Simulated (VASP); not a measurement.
# Sr2CdPt2 (P1) in VASP: notebook

The runs below take Sr2CdPt2 through single point, with LDA.

Everything below comes from runs of VASP 6.6.1. Logs are shortened: lines on timing, memory, paths and dates and some standing lists are left out, and cuts for length are marked.

## 1. The crystal as given

The typed cell holds 5 atoms: a = 5.765 Å, b = 4.592 Å, c = 5.771 Å, α = 67.06°, β = 120.61°, γ = 113.13°.

The cell was built by a generator and needn't be a form met in nature.

## 2. Single point, LDA

INCAR

```
  PREC = Accurate
  ENCUT = 520
  EDIFF = 1E-6
  ISMEAR = -1
  SIGMA = 0.05
  LREAL = F
  LASPH = T
  NELM = 100
  ALGO = Normal
  ISIF = 2
  LWAVE = F
  LCHARG = F
  NBANDS = 34
```

KPOINTS

```
Automatic mesh
0
Gamma
  3 4 3
```

POSCAR

```
Sr2CdPt2
1.0
   -2.2797710000      2.8539500000      4.4596610000
    4.5920150000     -0.0058760000      0.0199110000
    2.2721230000      2.8603070000     -4.4675640000
Pt Cd Sr
2 1 2
Direct
    0.7331959206      0.4817143778      0.7277670040
    0.2637007140      0.4512123656      0.2425693016
    0.0064593167      0.9853591656      0.0100745841
    0.7276688390      0.2049642053      0.3158608102
    0.3017164772      0.7696823451      0.7394545107
```

Potentials or basis: VASP PAW LDA potentials, release 64 (Pt, Cd, Sr_sv).

The run is started by

```console
$ cat potpaw_LDA.64/Pt/POTCAR potpaw_LDA.64/Cd/POTCAR potpaw_LDA.64/Sr_sv/POTCAR > POTCAR
$ mpirun -np 1 vasp_std > vasp.out
```

OUTCAR:

```text
PREC = Accurate
   ENCUT = 520
   EDIFF = 1E-6
   ISMEAR = -1
   LREAL = F
   LASPH = T
   NELM = 100
   ISIF = 2

 ion  position               nearest neighbor table
   1  0.733  0.482  0.728-   2 2.73   3 2.76   3 2.82   5 2.99   2 2.99   4 3.08   4 3.14   5 3.24
                             4 3.25   5 3.28
   2  0.264  0.451  0.243-   3 2.51   1 2.73   5 2.78   3 2.88   1 2.99   4 3.04   4 3.08   5 3.31
                             4 3.47   5 3.58
   3  0.006  0.985  0.010-   2 2.51   1 2.76   1 2.82   2 2.88   4 3.35   5 3.39   5 3.40   5 3.44
                             4 3.46   4 3.47   4 3.50   5 3.52
   4  0.728  0.205  0.316-   2 3.04   2 3.08   1 3.08   1 3.14   1 3.25   3 3.35   3 3.46   2 3.47
                             3 3.47   3 3.50   5 3.69   5 3.71   5 3.75   5 3.75   5 3.80
   5  0.302  0.770  0.739-   2 2.78   1 2.99   1 3.24   1 3.28   2 3.31   3 3.39   3 3.40   3 3.44
                             3 3.52   2 3.58   4 3.69   4 3.71   4 3.75   4 3.75   4 3.80

  LATTYP: Found a triclinic cell.
 ALAT       =     5.7646303134
 B/A-ratio  =     0.9912634935
 C/A-ratio  =     0.7965926134
 COS(alpha) =     0.0026239844
 COS(beta)  =     0.3927507191
 COS(gamma) =     0.4945378927

  Lattice vectors:

 A1 = (  -2.2797710000,   2.8539500000,   4.4596610000)
 A2 = (  -0.0076480000,   5.7142570000,  -0.0079030000)
 A3 = (  -4.5920150000,   0.0058760000,  -0.0199110000)

Analysis of symmetry for initial positions (statically):
=====================================================================
 Subroutine PRICEL returns:
 Original cell was already a primitive cell.

 Routine SETGRP: Setting up the symmetry group for a
 triclinic supercell.

 Subroutine GETGRP returns: Found  1 space group operations
 (whereof  1 operations were pure point group operations)
 out of a pool of  2 trial point group operations.

The static configuration has the point symmetry C_1 .

Analysis of symmetry for dynamics (positions and initial velocities):
=====================================================================
 Subroutine PRICEL returns:
 Original cell was already a primitive cell.

 Routine SETGRP: Setting up the symmetry group for a
 triclinic supercell.

 Subroutine GETGRP returns: Found  1 space group operations
 (whereof  1 operations were pure point group operations)
 out of a pool of  2 trial point group operations.

The dynamic configuration has the point symmetry C_1 .

 Subroutine INISYM returns: Found  1 space group operations
 (whereof  1 operations are pure point group operations),
 and found     1 'primitive' translations

----------------------------------------------------------------------------------------
[... 99 lines left out ...]
   ISIF   =      2    stress and relaxation
   ISYM   =      2    0-nonsym 1-usesym 2-fastsym
   POTIM  = 0.5000    time-step for ionic-motion
   TEBEG  =    0.0;   TEEND  =   0.0 temperature during run
   PSTRESS=    0.0 pullay stress
   NELECT =      52.0000    total number of electrons
   NUPDOWN=      -1.0000    fix difference up-down
   EMIN   =  10.00;   EMAX   =-10.00  energy-range for DOS
   EFERMI =   0.00;   METHOD = LEGACY
   ISMEAR =    -1;   SIGMA  =   0.05  broadening in eV -4-tet -1-fermi 0-gaus
   EFERMI_NEDOS =   21; number of points for ismear=-14 and -15
   IALGO  =     38    algorithm
   IMIX   =      4    mixing-type and parameters
     AMIX     =   0.40;   BMIX     =  1.00
     AMIX_MAG =   1.60;   BMIX_MAG =  1.00
  volume/ion in A,a.u.               =      23.48       158.43
  Fermi-wavevector in a.u.,A,eV,Ry     =   1.247978  2.358336 21.190379  1.557449
  Thomas-Fermi vector in A             =   2.382086
   LORBIT       =      0    0 simple, 1 ext, 2 COOP (PROOUT), +10 PAW based schemes
   GGA     = CA    functional components
   LHFCALC =     F    Hartree Fock is set to
   AEXX    =    0.0000 exact exchange contribution
   IVDW    =     0    specifies the selected vdW correction
   LEPSILON=     F    determine dielectric tensor
   LRPA    =     F    only Hartree local field effects (RPA)
 non-spin polarized calculation
  energy-cutoff  :      520.00
  volume of cell :      117.38
 maximum number of plane-waves:      3180
 NGX is ok and might be reduce to    48
   NGX = 21   NGY = 17   NGZ = 21

 number of electron      51.9999998 magnetization

 Free energy of the ion-electron system (eV)
  ---------------------------------------------------
  ext. energy  EPLUGINS =         0.00000000
  ---------------------------------------------------
  free energy    TOTEN  =       -23.65523832 eV

  energy without entropy =      -23.63975282  energy(sigma->0) =      -23.64749557

 E-fermi :   4.8972     XC(G=0): -10.8238

 val. band max:        4.8146136517   @ k =   0.3333   0.2500   0.3333
 cond. band min:       4.9024851741   @ k =  -0.3333   0.2500  -0.0000
 fundamental gap:      0.0878715225
 Fermi energy:         4.8971614868

 k-point     1 :       0.0000    0.0000    0.0000
  band No.  band energies     occupation
      1     -30.0683      2.00000
      2     -29.9930      2.00000
      3     -12.5495      2.00000
      4     -12.3614      2.00000
      5     -12.3013      2.00000
      6     -12.1692      2.00000
[... 692 lines left out ...]
     33       9.1358      0.00000
     34       9.3056      0.00000

------------------------ aborting loop because EDIFF is reached ----------------------------------------

  FORCE on cell =-STRESS in cart. coord.  units (eV):
  Direction    XX          YY          ZZ          XY          YZ          ZX
  --------------------------------------------------------------------------------------
  -------------------------------------------------------------------------------------
  Total        2.2722078      0.4133880      0.7958634      1.5071226     -0.3129219      0.3292795
  in kB       31.0135534      5.6423667     10.8628051     20.5708416     -4.2710972      4.4943631
  external PRESSURE =      15.8395751 kB  Pullay stress =       0.0000000 kB

 VOLUME and BASIS-vectors are now :
 -----------------------------------------------------------------------------
  energy-cutoff  :      520.00
  volume of cell :      117.38
      direct lattice vectors                 reciprocal lattice vectors
    -2.279771000  2.853950000  4.459661000    -0.000261537  0.175155440  0.112008264
     4.592015000 -0.005876000  0.019911000     0.217289489  0.000444053  0.110793841
     2.272123000  2.860307000 -4.467564000     0.000707339  0.174847574 -0.111531720

 POSITION                                       TOTAL-FORCE (eV/Angst)
 -----------------------------------------------------------------------------------
      2.19410      4.17131      0.02805         0.218459     -0.046172     -0.189917
      2.02194      1.44376      0.10131         1.605325      1.354242     -0.747499
      4.53295      0.04146      0.00342        -1.510329     -0.618213     -0.144663
     -0.00004      2.97898      1.83811        -0.360508     -0.291309     -0.345743
      4.52668      2.97163     -1.94268         0.047052     -0.398547      1.427822
 -----------------------------------------------------------------------------------
    total drift:                                0.000203      0.000424     -0.000266

  FREE ENERGIE OF THE ION-ELECTRON SYSTEM (eV)
  ---------------------------------------------------
  free  energy   TOTEN  =       -23.6552383154 eV

  energy  without entropy=      -23.6397528220  energy(sigma->0) =      -23.64749557
```

Run time: 42 s. Hardware: 1 thread of Intel Xeon 6975P-C (Granite Rapids), shared host; peak memory 0.26 GiB.

Results:

| Item | Value |
| --- | --- |
| Free energy | -23.6552 eV |
| Pressure | 1.6 GPa |
| Largest force | 2.229 eV/Å |
| Band gap on the k mesh | none (metal or under the smearing width) |

Forces in eV/Å, atoms in the order of the input:
```
Pt   0.218 -0.046 -0.190
Pt   1.605  1.354 -0.747
Cd  -1.510 -0.618 -0.145
Sr  -0.361 -0.291 -0.346
Sr   0.047 -0.399  1.428
```

Caveat: the k mesh is coarse (spacing up to 0.44 Å⁻¹), so the values aren't converged; forces of over 1 eV/Å show positions far from the minimum, so gaps and moduli don't describe the material at rest. The run has no spin-orbit coupling, so splittings on Pt are missing.

## 3. Single point, LDA

INCAR

```
SYSTEM = Sr2CdPt2
PREC = Accurate ; ENCUT = 520
EDIFF = 1E-6 ; ISMEAR = -1
SIGMA = 0.05 ; LREAL = .False.
LASPH = .True. ; NELM = 80
ALGO = Normal ; ISIF = 2
LWAVE = .False. ; LCHARG = .False.
GGA = CA ; NBANDS = 34
```

KPOINTS

```
regular mesh
0
Gamma
  3 4 3
  0 0 0
```

POSCAR

```
Sr2CdPt2
1.0
   -2.2797710000      2.8539500000      4.4596610000
    4.5920150000     -0.0058760000      0.0199110000
    2.2721230000      2.8603070000     -4.4675640000
Pt Cd Sr
2 1 2
Direct
    0.7324345894      0.4820110153      0.7271504773
    0.2654852579      0.4552984627      0.2439261527
    0.0019486209      0.9792492502      0.0079067743
    0.7292861002      0.1997868104      0.3201117508
    0.3036078402      0.7729402987      0.7363364148
```

Potentials or basis: VASP PAW LDA potentials, release 64 (Pt, Cd, Sr_sv).

The run is started by

```console
$ cat potpaw_LDA.64/Pt/POTCAR potpaw_LDA.64/Cd/POTCAR potpaw_LDA.64/Sr_sv/POTCAR > POTCAR
$ mpirun -np 1 vasp_std > vasp.out
```

Wall time 42 s (1 thread of Intel Xeon 6975P-C (Granite Rapids), shared host); peak memory 0.26 GiB.

It converged, with:

| Quantity | Value |
| --- | --- |
| Free energy | -23.7623 eV |
| Pressure | 1.0 GPa |
| Largest force | 1.700 eV/Å |
| Band gap on the k mesh | none (metal or under the smearing width) |

Forces on the atoms (eV/Å):
```
Pt   0.138  0.048 -0.170
Pt   1.180  1.005 -0.699
Cd  -0.998 -0.285 -0.088
Sr  -0.305 -0.407 -0.273
Sr  -0.015 -0.360  1.230
```

Stress tensor (GPa, compression positive):
```
 2.11  1.55  0.37
 1.55  0.20 -0.45
 0.37 -0.45  0.81
```

Levels at points of the mesh, in eV from the Fermi level:
| k point | band 22 | band 23 | band 24 | band 25 | band 26 | band 27 | band 28 | band 29 | band 30 | band 31 |
| --- | --- | --- | --- | --- | --- | --- | --- | --- | --- | --- |
| (0.00, 0.00, 0.00) | -2.51 | -1.60 | -1.32 | 0.06 | 0.18 | 0.34 | 1.35 | 1.45 | 1.63 | 1.80 |
| (0.00, 0.50, 0.00) | -2.50 | -1.84 | -1.72 | -1.62 | 0.36 | 0.52 | 0.84 | 1.47 | 1.58 | 2.04 |

Caveat: the k mesh is coarse (spacing up to 0.44 Å⁻¹), so the values aren't converged; forces of over 1 eV/Å show positions far from the minimum, so gaps and moduli don't describe the material at rest. The run has no spin-orbit coupling, so splittings on Pt are missing.
